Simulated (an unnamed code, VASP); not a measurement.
# Ge3W2 in VASP and in the unnamed code

```xyz
5
Lattice="4.3417 0.0000 0.0000 0.0000 4.3417 0.0000 0.0000 0.0000 5.0162" Properties=species:S:1:pos:R:3 pbc="T T T"
Ge    0.0000    0.0000    4.0583
Ge    0.0000    0.0000    0.9579
Ge    2.1709    2.1709    2.5081
W     0.0000    2.1709    1.2463
W     2.1709    0.0000    3.7699
```

Alike in both runs: task single point; functional PBE; k mesh 4 × 4 × 4; occupations gaussian, width 0.1 eV; no spin polarisation.

|  | VASP | unnamed code |
| --- | --- | --- |
| version | VASP 6.6.1 | unnamed code |
| potentials or method | VASP PAW PBE potentials, release 64 (Ge_d, W_sv) | scalar-relativistic, plane waves, PAW |
| plane-wave cutoff (eV) | 520 | 420 |
| valence electrons in the cell | 70 | 70 |

|  | VASP | unnamed code | unnamed code less VASP |
| --- | --- | --- | --- |
| gap on the k mesh at the Fermi level (eV) | none | none | - |
| rms of the force components (eV/Å) | 3.941 | 3.721 | -0.2205 |

Atom by atom the forces differ by 0.221 eV/Å (rms over components). A gap of «none» marks a metal or a gap that the smearing closes.

Caveats: the k mesh is coarse (spacing up to 0.36 Å⁻¹), so the values aren't converged; forces of over 1 eV/Å show positions far from the minimum, so gaps and moduli don't describe the material at rest. The runs have no spin-orbit coupling, so splittings on W are missing.

Time and hardware:

|  | VASP | unnamed code |
| --- | --- | --- |
| wall time | not given | 4.1 s |
| run on | 1 core | 1 thread |
| processor | Intel Xeon 6975P-C (Granite Rapids) | Intel Xeon Platinum 8488C (Sapphire Rapids) |
| launch command | `mpirun -np 1 vasp_std > vasp.out` | `dft run input.yaml --threads 1 --pin off --max-ram 2560MiB --backend cpu --events-out ev --progress --plain --runs-dir out` |

Each run was timed once on a shared host, so it is rough. A time includes anything else that the run computed. The unnamed code was a development build.
